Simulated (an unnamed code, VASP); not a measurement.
# One calculation of NaCuH4, two programs

```
Na Cu H
1.0
     4.03921    0.00000    0.00000
     0.00000    4.03921    0.00000
     0.00000    0.00000    5.71230
Na Cu H
1 1 4
Cartesian
  0.0000 0.0000 0.0000
  2.0196 2.0196 2.8562
  2.0196 0.0000 1.4281
  0.0000 2.0196 4.2842
  2.0196 0.0000 4.2842
  0.0000 2.0196 1.4281
```

Alike in both runs: task relaxation of cell and atoms; functional PBE; k mesh 4 × 4 × 4; occupations gaussian, width 0.1 eV; no spin polarisation.

|  | VASP | unnamed code |
| --- | --- | --- |
| version | VASP 6.6.1 | unnamed code |
| potentials or method | VASP PAW PBE potentials, release 64 (Na_pv, Cu, H) | scalar-relativistic, plane waves, PAW |
| plane-wave cutoff (eV) | 600 | 420 |
| valence electrons in the cell | 22 | 32 |

The unnamed code gave:

```
gap on the k mesh at the Fermi level, each at its own relaxed structure (eV) : none
relaxed volume (Å³/atom)                                                     : 8.41
relaxed cell length with the largest relative difference (Å)                 : 4.984
energy change over the relaxation (meV/atom)                                 : -637
```

Which values does VASP return?

gap on the k mesh at the Fermi level, each at its own relaxed structure (eV): none; relaxed volume (Å³/atom): 8.45; relaxed cell length with the largest relative difference (Å): 4.957; energy change over the relaxation (meV/atom): -631.

A gap of «none» marks a metal or a gap that the smearing closes. The two sets of potentials don't hold the same shells in valence.

Caveats: the k mesh is coarse (spacing up to 0.39 Å⁻¹), so the values aren't converged; the volume moved by over 15 % (VASP).

How long it took:

|  | VASP | unnamed code |
| --- | --- | --- |
| wall time | not given | 6.8 s |
| run on | 1 core | 1 thread |
| processor | Intel Xeon 6975P-C (Granite Rapids) | AMD EPYC 9R45 (Zen 5) |
| launch command | `mpirun -np 1 vasp_std > vasp.out` | `dft run input.yaml --threads 1 --pin off --max-ram 2048MiB --backend cpu --events-out ev --progress --plain --runs-dir out` |

Each run was timed once on a shared host, so it is rough. The unnamed code's time covers its whole relaxation, of 10 steps. The unnamed code was a development build.
